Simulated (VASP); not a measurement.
# InSb(110): relaxation, ionisation energy and affinity, part 2 of 3

Aim: ionisation energy and electron affinity of InSb(110), from a slab and a bulk run lined up through core potentials.

VASP 6.6.1; r2SCAN; plane waves and PAW (In, Sb).

So far. Step 2 (Relaxing the bulk crystal): The run ended after 3 ionic steps, 0.017 eV below its first step, once forces and stress met EDIFFG = -0.02. Step 3 (Band edges of the bulk): The run ends at a pressure of -0.14 GPa.

## (4) Surface relaxation

System of this step: InSb(110). The cell holds 18 atoms: 9 In and 9 Sb. Its edges and angles: a = 4.650 Å, b = 6.576 Å, c = 34.599 Å, α = 90.0°, β = 90.0°, γ = 90.0°. It derives from InSb. 9 layers, cut at this functional's lattice. Vacuum lies along c.

All atoms relax at the fixed cell.

INCAR reads:

```
SYSTEM = InSb
PREC = Normal
ENCUT = 320
EDIFF = 1E-05
NELM = 120
ISMEAR = 0
SIGMA = 0.03
LREAL = Auto
ALGO = Normal
METAGGA = R2SCAN
LASPH = .TRUE.
NBANDS = 54
LORBIT = 11
LWAVE = .FALSE.
LCHARG = .FALSE.
KPAR = 2
NCORE = 2
IBRION = 2
NSW = 60
ISIF = 2
EDIFFG = -0.03
POTIM = 0.4
MAXMIX = 40
IDIPOL = 3
LDIPOL = .TRUE.
DIPOL = 0.5 0.5 0.5
```

POSCAR reads:

```
InSb
1.0
    4.6496308175      0.0000000000      0.0000000000
    0.0000000000      6.5755709622      0.0000000000
    0.0000000000      0.0000000000     34.5985232702
In Sb
9 9
Direct
    0.0000000000      0.0000000000      0.2312237400
    0.5000000000      0.5000000000      0.2984178100
    0.0000000000      0.0000000000      0.3656118700
    0.5000000000      0.5000000000      0.4328059400
    0.0000000000      0.0000000000      0.5000000000
    0.5000000000      0.5000000000      0.5671940600
    0.0000000000      0.0000000000      0.6343881300
    0.5000000000      0.5000000000      0.7015821900
    0.0000000000      0.0000000000      0.7687762600
    0.0000000000      0.7500000000      0.2984178100
    0.5000000000      0.2500000000      0.2312237400
    0.0000000000      0.7500000000      0.4328059400
    0.5000000000      0.2500000000      0.3656118700
    0.0000000000      0.7500000000      0.5671940600
    0.5000000000      0.2500000000      0.5000000000
    0.0000000000      0.7500000000      0.7015821900
    0.5000000000      0.2500000000      0.6343881300
    0.5000000000      0.2500000000      0.7687762600
```

KPOINTS reads:

```
Automatic mesh
0
Gamma
5 4 1
0 0 0
```

Potentials, in the order of the species: In and Sb (PBE family, release 64).

Launch:

```sh
$ mpirun -np 4 vasp_std
```

The program printed:

```text
[banner, memory and clock lines left out]
running    4 mpi-ranks, on    1 nodes
 distrk:  each k-point on    2 cores,    2 groups
 distr:  one band on    2 cores,    1 groups

 POSCAR found type information on POSCAR InSb
 POSCAR found :  2 types and      18 ions
 [... a notice as in an earlier step ...]

 LDA part: xc-table for (None), standard interpolation
 POSCAR, INCAR and KPOINTS ok, starting setup
 FFT: planning ... GRIDC
 FFT: planning ... GRID_SOFT
 FFT: planning ... GRID
 WAVECAR not read
 entering main loop
       N       E                     dE             d eps       ncg     rms          rms(c)
DAV:   1    -0.866761292773E+02   -0.86676E+02   -0.16658E+04   972   0.664E+02
DAV:   2    -0.409500890501E+03   -0.32282E+03   -0.31025E+03  1238   0.135E+02
DAV:   3    -0.441671031392E+03   -0.32170E+02   -0.31714E+02  1184   0.450E+01
DAV:   4    -0.442911100014E+03   -0.12401E+01   -0.12362E+01  1264   0.101E+01
DAV:   5    -0.442959032222E+03   -0.47932E-01   -0.47917E-01  1306   0.222E+00    0.104E+01
DAV:   6    -0.435710874440E+03    0.72482E+01   -0.20610E+00  1088   0.464E+00    0.692E+00
DAV:   7    -0.435671106506E+03    0.39768E-01   -0.24539E+00  1170   0.354E+00    0.141E+00
DAV:   8    -0.435632217741E+03    0.38889E-01   -0.38792E-01  1112   0.163E+00    0.115E+00
DAV:   9    -0.435642604851E+03   -0.10387E-01   -0.48583E-02  1160   0.524E-01    0.658E-01
DAV:  10    -0.435644206830E+03   -0.16020E-02   -0.77540E-03  1152   0.285E-01    0.304E-01
DAV:  11    -0.435648461360E+03   -0.42545E-02   -0.56144E-03  1108   0.234E-01    0.110E-01
DAV:  12    -0.435648764128E+03   -0.30277E-03   -0.32993E-04  1184   0.655E-02    0.995E-02
DAV:  13    -0.435650991446E+03   -0.22273E-02   -0.15275E-03  1124   0.106E-01    0.316E-02
DAV:  14    -0.435651299092E+03   -0.30765E-03   -0.73779E-05  1216   0.233E-02    0.167E-02
DAV:  15    -0.435651894087E+03   -0.59500E-03   -0.19542E-04  1132   0.364E-02    0.175E-02
DAV:  16    -0.435652192418E+03   -0.29833E-03   -0.11297E-04  1172   0.249E-02    0.138E-02
DAV:  17    -0.435652308848E+03   -0.11643E-03   -0.24459E-05   906   0.160E-02    0.458E-03
DAV:  18    -0.435652388877E+03   -0.80028E-04   -0.12957E-05   830   0.138E-02    0.330E-03
DAV:  19    -0.435652427637E+03   -0.38760E-04   -0.80785E-06   874   0.996E-03    0.373E-03
DAV:  20    -0.435652458338E+03   -0.30701E-04   -0.32485E-06   810   0.706E-03    0.258E-03
DAV:  21    -0.435652469806E+03   -0.11468E-04   -0.86382E-07   734   0.464E-03    0.149E-03
DAV:  22    -0.435652488018E+03   -0.18212E-04   -0.21796E-06   784   0.611E-03    0.928E-04
DAV:  23    -0.435652490134E+03   -0.21159E-05   -0.32910E-07   704   0.292E-03
   1 F= -.43565249E+03 E0= -.43565249E+03  d E =-.435652E+03
 curvature:   0.00 expect dE= 0.000E+00 dE for cont linesearch  0.000E+00
 trial: gam= 0.00000 g(F)=  0.248E+00 g(S)=  0.000E+00 ort = 0.000E+00 (trialstep = 0.100E+01)
 search vector abs. value=  0.248E+00
 bond charge predicted
       N       E                     dE             d eps       ncg     rms          rms(c)
DAV:   1    -0.435865083566E+03   -0.21260E+00   -0.16687E+00  1034   0.359E+00    0.401E-01
DAV:   2    -0.435878266759E+03   -0.13183E-01   -0.10359E-01  1172   0.812E-01    0.536E-01
DAV:   3    -0.435877692321E+03    0.57444E-03   -0.67620E-03  1068   0.277E-01    0.145E-01
DAV:   4    -0.435878039923E+03   -0.34760E-03   -0.19960E-03  1186   0.123E-01    0.690E-02
DAV:   5    -0.435878133418E+03   -0.93494E-04   -0.46197E-04  1012   0.634E-02    0.600E-02
DAV:   6    -0.435878217897E+03   -0.84479E-04   -0.93584E-05  1022   0.336E-02    0.129E-02
DAV:   7    -0.435878257333E+03   -0.39436E-04   -0.31608E-05   954   0.183E-02    0.190E-02
DAV:   8    -0.435878270904E+03   -0.13571E-04   -0.77755E-06   752   0.105E-02    0.521E-03
DAV:   9    -0.435878280236E+03   -0.93325E-05   -0.34597E-06   678   0.689E-03
   2 F= -.43587828E+03 E0= -.43587828E+03  d E =-.225790E+00
[... from here on, the cycles between the ionic steps are left out ...]
   3 F= -.43629094E+03 E0= -.43629094E+03  d E =-.638453E+00
   4 F= -.43603519E+03 E0= -.43603519E+03  d E =-.382702E+00
   5 F= -.43635279E+03 E0= -.43635279E+03  d E =-.700302E+00
   6 F= -.43659177E+03 E0= -.43659177E+03  d E =-.238976E+00
   7 F= -.43682244E+03 E0= -.43682244E+03  d E =-.469651E+00
   8 F= -.43682611E+03 E0= -.43682611E+03  d E =-.473313E+00
   9 F= -.43691260E+03 E0= -.43691260E+03  d E =-.864988E-01
  10 F= -.43691542E+03 E0= -.43691542E+03  d E =-.893190E-01
  11 F= -.43693372E+03 E0= -.43693372E+03  d E =-.182958E-01
  12 F= -.43694091E+03 E0= -.43694091E+03  d E =-.254906E-01
  13 F= -.43695291E+03 E0= -.43695291E+03  d E =-.119968E-01
  14 F= -.43695595E+03 E0= -.43695595E+03  d E =-.150346E-01
  15 F= -.43696153E+03 E0= -.43696153E+03  d E =-.558136E-02
  16 F= -.43696162E+03 E0= -.43696162E+03  d E =-.566931E-02
  17 F= -.43696481E+03 E0= -.43696481E+03  d E =-.318904E-02
  18 F= -.43696522E+03 E0= -.43696522E+03  d E =-.360171E-02
  19 F= -.43696824E+03 E0= -.43696824E+03  d E =-.302133E-02
  20 F= -.43696903E+03 E0= -.43696903E+03  d E =-.381033E-02
  21 F= -.43697001E+03 E0= -.43697001E+03  d E =-.977095E-03
  22 F= -.43697005E+03 E0= -.43697005E+03  d E =-.102040E-02
 curvature:  -4.50 expect dE=-0.131E-02 dE for cont linesearch -0.461E-06
 trial: gam= 0.36268 g(F)=  0.291E-03 g(S)=  0.000E+00 ort = 0.138E-04 (trialstep = 0.371E+01)
 search vector abs. value=  0.548E-03
 bond charge predicted
       N       E                     dE             d eps       ncg     rms          rms(c)
DAV:   1    -0.436970361621E+03   -0.31283E-03   -0.43440E-02   972   0.622E-01    0.641E-02
DAV:   2    -0.436970624966E+03   -0.26334E-03   -0.23192E-03  1144   0.131E-01    0.491E-02
DAV:   3    -0.436970714399E+03   -0.89433E-04   -0.15028E-04  1064   0.385E-02    0.268E-02
DAV:   4    -0.436970768476E+03   -0.54076E-04   -0.23927E-05   878   0.176E-02    0.171E-02
DAV:   5    -0.436970778489E+03   -0.10013E-04   -0.67808E-06   872   0.922E-03    0.814E-03
DAV:   6    -0.436970780435E+03   -0.19463E-05   -0.31978E-06   818   0.693E-03
  23 F= -.43697078E+03 E0= -.43697078E+03  d E =-.729320E-03
 trial-energy change:   -0.000729  1 .order   -0.000727   -0.001101   -0.000353
 step:   5.4638(harm=  5.4638)  dis= 0.00890  next Energy=  -436.970861 (dE=-0.810E-03)
 reached required accuracy - stopping structural energy minimisation
```

Wall time 24 min (4 MPI ranks of Intel Xeon Platinum 8488C (Sapphire Rapids), shared host); peak memory 1.2 GiB.

OUTCAR, selected parts (step 4):

```text
  LATTYP: Found a simple orthorhombic cell.
 ALAT       =     4.6496308175
 B/A-ratio  =     1.4142135624
 C/A-ratio  =     7.4411334207

 Subroutine GETGRP returns: Found  4 space group operations
 (whereof  4 operations were pure point group operations)

The static configuration has the point symmetry C_2v.

 Found      9 irreducible k-points:

   k-points           NKPTS =      9   k-points in BZ     NKDIM =      9   number of bands    NBANDS=     54

   dimension x,y,z NGX =    20 NGY =   30 NGZ =  160
   dimension x,y,z NGXF=    40 NGYF=   60 NGZF=  320

   ENCUT  =  320.0 eV  23.52 Ry    4.85 a.u.   6.78  9.59 50.46*2*pi/ulx,y,z

   NELECT =      72.0000    total number of electrons

 dipolmoment           0.000000      0.000000      0.000000 electrons x Angstroem

 E-fermi :   0.3946

 k-point     1 :       0.0000    0.0000    0.0000
  band No.  band energies     occupation
    ...
     32      -0.0283      2.00000
     33      -0.0106      2.00000
     34       0.0656      2.00000
     35       0.1679      2.00000
     36       0.2659      2.00000
     37       0.8164      0.00000
     38       1.5415      0.00000
     39       1.7416      0.00000
     40       1.8173      0.00000
     41       1.9084      0.00000
    ...

 k-point     2 :       0.2000    0.0000    0.0000
  band No.  band energies     occupation
    ...
     32      -0.8795      2.00000
     33      -0.6204      2.00000
     34      -0.5849      2.00000
     35      -0.3960      2.00000
     36      -0.1108      2.00000
     37       1.8309      0.00000
     38       2.0248      0.00000
     39       2.0776      0.00000
     40       2.3867      0.00000
     41       2.5025      0.00000
    ...

  Total       -2.2557250     -1.7166873     -0.7103949      0.0000000      0.0000000      0.0000000
  in kB       -3.4165458     -2.6001134     -1.0759718      0.0000000      0.0000000      0.0000000
  external PRESSURE =      -2.3642103 kB  Pullay stress =       0.0000000 kB

  energy-cutoff  :      320.00
  volume of cell :     1057.81
      direct lattice vectors                 reciprocal lattice vectors
     4.649630818  0.000000000  0.000000000     0.215070839  0.000000000  0.000000000
     0.000000000  6.575570962  0.000000000     0.000000000  0.152078049  0.000000000
     0.000000000  0.000000000 34.598523270     0.000000000  0.000000000  0.028902968

 POSITION                                       TOTAL-FORCE (eV/Angst)
 -----------------------------------------------------------------------------------
      0.00000      0.40840      8.56075         0.000000     -0.011084     -0.006634
      2.32482      3.17515     10.19273         0.000000      0.011368      0.025761
      0.00000      6.51037     12.68277         0.000000     -0.000126      0.004249
      2.32482      3.21350     14.94494         0.000000      0.004183     -0.004037
      0.00000      6.52466     17.29926         0.000000     -0.017212      0.000000
      2.32482      3.21350     19.65358         0.000000      0.004183      0.004037
      0.00000      6.51037     21.91575         0.000000     -0.000126     -0.004249
      2.32482      3.17515     24.40580        -0.000000      0.011368     -0.025761
      0.00000      0.40840     26.03777         0.000000     -0.011084      0.006634
      4.64963      4.82538     10.36787         0.000000      0.004388     -0.009120
      2.32482      1.77033      7.70291         0.000000     -0.002508      0.008989
      0.00000      4.85858     14.99225         0.000000      0.006830     -0.009613
      2.32482      1.59054     12.59651         0.000000      0.000824      0.015436
      0.00000      4.85858     19.60627         0.000000      0.006830      0.009613
      2.32482      1.59486     17.29926         0.000000     -0.010539      0.000000
      4.64963      4.82538     24.23066         0.000000      0.004388      0.009120
      2.32482      1.59054     22.00201        -0.000000      0.000824     -0.015436
      2.32482      1.77033     26.89561         0.000000     -0.002508     -0.008989
 -----------------------------------------------------------------------------------
    total drift:                               -0.000000      0.037510      0.000001

  FREE ENERGIE OF THE ION-ELECTRON SYSTEM (eV)
  ---------------------------------------------------
  free  energy   TOTEN  =      -436.9707804348 eV

  energy  without entropy=     -436.9707804348  energy(sigma->0) =     -436.97078043

 vacuum level on the upper side and lower side of the slab         4.968         4.968

 total charge
# of ion       s       p       d       tot
------------------------------------------
    1        1.242   1.092   0.112   2.446
    2        1.171   1.260   0.147   2.578
    3        1.173   1.275   0.147   2.595
    4        1.172   1.271   0.147   2.590
    5        1.173   1.281   0.148   2.602
    6        1.172   1.271   0.147   2.590
    7        1.173   1.275   0.147   2.595
    8        1.171   1.260   0.147   2.578
    9        1.242   1.092   0.112   2.446
   10        1.118   1.336   0.017   2.471
   11        1.163   1.252   0.016   2.430
   12        1.116   1.338   0.017   2.471
   13        1.117   1.330   0.017   2.464
   14        1.116   1.338   0.017   2.471
   15        1.116   1.335   0.017   2.468
   16        1.118   1.336   0.017   2.471
   17        1.117   1.330   0.017   2.464
   18        1.163   1.252   0.016   2.430
--------------------------------------------------
tot         20.831  22.922   1.405  45.158

[... 1 part as in an earlier step ...]

[... 7 further parts left out ...]
```

CONTCAR:

```
InSb
   1.00000000000000
     4.6496308175000003    0.0000000000000000    0.0000000000000000
     0.0000000000000000    6.5755709621999996    0.0000000000000000
     0.0000000000000000    0.0000000000000000   34.5985232701999976
  In              Sb
     9     9
Direct
     0.0000000000000000    0.0621089784895035    0.2474311603093965
     0.5000000000000000    0.4828710594058072    0.2946000563004087
     0.0000000000000000    0.9900850023632811    0.3665697171162328
     0.5000000000000000    0.4887027939920757    0.4319532108668851
     0.0000000000000000    0.9922571354289126    0.5000000000000000
     0.5000000000000000    0.4887027939920757    0.5680467891331149
     0.0000000000000000    0.9900850023632811    0.6334302828837676
     0.5000000000000000    0.4828710594058072    0.7053999436995915
     0.0000000000000000    0.0621089784895035    0.7525688396906033
     1.0000000000000000    0.7338342161778771    0.2996621583729485
     0.5000000000000000    0.2692286845504836    0.2226370184646723
     0.0000000000000000    0.7388839651306413    0.4333206262750474
     0.5000000000000000    0.2418854693683402    0.3640765125406564
     0.0000000000000000    0.7388839651306413    0.5666793737249528
     0.5000000000000000    0.2425425256150672    0.5000000000000000
     1.0000000000000000    0.7338342161778771    0.7003378416270518
     0.5000000000000000    0.2418854693683402    0.6359234874593436
     0.5000000000000000    0.2692286845504836    0.7773629815353277
```

The gap is read on the k-mesh alone, so it is an upper bound where the band edges lie off the mesh. The run keeps the 4 symmetry operations of its start, so it cannot find a distortion of lower symmetry.

Relaxation path (22 of 23):

| step | energy less that of the first step (eV) | largest force (eV/Å) |
| --- | --- | --- |
| 1 | 0.0000 | 1.2502 |
| 2 | -0.2258 | 1.1206 |
| 3 | -0.6385 | 0.7157 |
| 4 | -0.3827 | 1.3806 |
| 5 | -0.7003 | 0.9155 |
| 6 | -0.9393 | 0.7620 |
| 7 | -1.1700 | 0.5053 |
| 8 | -1.1736 | 0.5482 |
| 9 | -1.2601 | 0.2344 |
| 10 | -1.2629 | 0.1866 |
| 11 | -1.2812 | 0.1487 |
| 13 | -1.3004 | 0.0899 |
| 14 | -1.3035 | 0.1410 |
| 15 | -1.3090 | 0.0727 |
| 16 | -1.3091 | 0.0826 |
| 17 | -1.3123 | 0.0577 |
| 18 | -1.3127 | 0.0709 |
| 19 | -1.3158 | 0.0461 |
| 20 | -1.3165 | 0.0452 |
| 21 | -1.3175 | 0.0365 |
| 22 | -1.3176 | 0.0309 |
| 23 | -1.3183 | 0.0282 |

The atoms that moved most (Å):

| atom | dx | dy | dz | length |
| --- | --- | --- | --- | --- |
| In1 | 0.000 | 0.408 | 0.561 | 0.694 |
| In9 | 0.000 | 0.408 | -0.561 | 0.694 |
| Sb18 | 0.000 | 0.126 | 0.297 | 0.323 |
| Sb11 | 0.000 | 0.126 | -0.297 | 0.323 |
| In2 | 0.000 | -0.113 | -0.132 | 0.174 |
| In8 | 0.000 | -0.113 | 0.132 | 0.174 |
| Sb10 | 0.000 | -0.106 | 0.043 | 0.115 |
| Sb16 | 0.000 | -0.106 | -0.043 | 0.115 |

Final coordinates:

```xyz
18
Lattice="4.6496 0.0000 0.0000 0.0000 6.5756 0.0000 0.0000 0.0000 34.5985" Properties=species:S:1:pos:R:3
In    0.0000    0.4084    8.5608
In    2.3248    3.1752   10.1927
In    0.0000   -0.0652   12.6828
In    2.3248    3.2135   14.9449
In    0.0000   -0.0509   17.2993
In    2.3248    3.2135   19.6536
In    0.0000   -0.0652   21.9158
In    2.3248    3.1752   24.4058
In    0.0000    0.4084   26.0378
Sb    0.0000    4.8254   10.3679
Sb    2.3248    1.7703    7.7029
Sb    0.0000    4.8586   14.9923
Sb    2.3248    1.5905   12.5965
Sb    0.0000    4.8586   19.6063
Sb    2.3248    1.5949   17.2993
Sb    0.0000    4.8254   24.2307
Sb    2.3248    1.5905   22.0020
Sb    2.3248    1.7703   26.8956
```

This step gave:

* electronic cycles: 181
* electrons: 72
* free energy (TOTEN): -436.9708 eV
* Fermi energy: 0.3946 eV
* metallic: no
* dipole moment: 0, 0, 0 e·Å
* gap on the k-mesh: 0.5505 eV
* least direct gap on the k-mesh: 0.5505 eV

The run ended after 23 ionic steps, 1.318 eV below its first step, once the forces on the free atoms met EDIFFG = -0.03.

(Part 2 of 3 ends here.)

[Lines on the potential files, build, host, timing and source positions are cut from VASP's logs without a mark.]

[Logs are printed without paths, hosts, clocks, repeated set-up lines and the standing remarks that a program may print on its own settings, such as how far it seeks lower states.]

[Hosts, paths, dates, database ids (printed as entryN), source tags and the programs' standing remarks are cut or masked in the printed files.]

[Runs that stopped without an error message from VASP are left out.]

[In band tables of VASP the shares of atoms and orbitals are scaled to a sum of 1 inside the atoms' spheres.]
